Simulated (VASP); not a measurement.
All values below come from LDA (Ceperley-Alder, Perdew-Zunger) with spin-orbit coupling, VASP's LDA PAW potentials (set 64) (plane waves; VASP).

VASP input:

**KPOINTS_OPT**
```
k-points along high-symmetry lines
8
Line-mode
Reciprocal
  0.000000   0.000000   0.000000 ! GAMMA
  0.000000   0.500000   0.000000 ! X

  0.000000   0.500000   0.000000 ! X
  0.500000   0.500000   0.000000 ! M

  0.500000   0.500000   0.000000 ! M
  0.000000   0.000000   0.000000 ! GAMMA

  0.000000   0.000000   0.000000 ! GAMMA
  0.500000   0.500000   0.500000 ! R

  0.500000   0.500000   0.500000 ! R
  0.000000   0.500000   0.000000 ! X

  0.500000   0.500000   0.500000 ! R
  0.500000   0.500000   0.000000 ! M
```

POSCAR:
```
MnPd
1.0
  2.9165446630   0.0000000000   0.0000000000
  0.0000000000   2.9165446630   0.0000000000
  0.0000000000   0.0000000000   2.9165446630
Mn Pd
1 1
Cartesian
  0.0000000000   0.0000000000   0.0000000000
  1.4582723315   1.4582723315   1.4582723315
```

INCAR:
```
# general
SYSTEM      =  MnPd
PREC        =  Accurate
ENCUT       =  400   # plane-wave cut-off (eV)
LREAL       =  F   # projection in real space or not
LASPH       =  T

# electronic loop
EDIFF       =  1E-6
NELM        =  100   # most electronic steps
ALGO        =  Normal   # blocked Davidson
LMAXMIX     =  4   # l cut-off of mixed one-centre charges

# smearing
ISMEAR      =  0
SIGMA       =  0.05

# functional
GGA_COMPAT  =  F

# spin
MAGMOM      =  0 0 0 0 0 0
LSORBIT     =  T

# output
LWAVE       =  F
LCHARG      =  F
```

File KPOINTS:
```
Automatic
0
G
 11 11 11
0 0 0
```

POTCAR, in this order: Mn_pv Pd (LDA.64 set). Program: vasp_ncl.

Question: What will the output report for the number of irreducible k-points (NKPTS), number of bands (NBANDS), largest plane-wave count, number of space-group operations, FFT grid (NGX, NGY, NGZ)?

Answer: 
```yaml
number of irreducible k-points (NKPTS): 56
number of bands (NBANDS): 30
largest_plane_wave_count: 924
number_of_space_group_operations: 48
FFT grid (NGX, NGY, NGZ): 20 × 20 × 20
```

The structure comes from a computed database's MnPd entry (Pm-3m); how it stands against other phases isn't given here. It was relaxed first without magnetic moments, which changed the volume by -18 %. MnPd is really an antiferromagnet, and moments on Mn would make the cell larger, so this shrinkage isn't that of the real compound.
